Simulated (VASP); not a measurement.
Data:

```xyz
3
Lattice="4.0470 0.0000 0.0000 -2.0235 3.5048 0.0000 0.0000 0.0000 5.4784" Properties=species:S:1:pos:R:3 pbc="T T T"
Te     2.0235     1.1683     4.1135
Te     0.0000     2.3365     1.3649
Pt     0.0000     0.0000     0.0000
```

The numbers are results of PBE GGA, VASP's PBE PAW potentials (set 64) (plane waves; VASP), not measurements. Settings: 300 eV cut-off, 8×8×5 Γ-centred mesh, Fermi-Dirac smearing of 0.10 eV, potentials Te Pt.

At this cut-off the stress carries a Pulay error, which pulls relaxed volumes low.

### Question
Give the stress tensor in GPa (positive for a compressed cell).

### Answer

```
1.90  0.00  0.00
0.00  1.90  0.00
0.00  0.00  0.60
```
The pressure is its mean diagonal, 1.47 GPa.

The structure comes from a computed database's Te2Pt entry; how it stands against other phases isn't given here. The cell was not relaxed at this level.
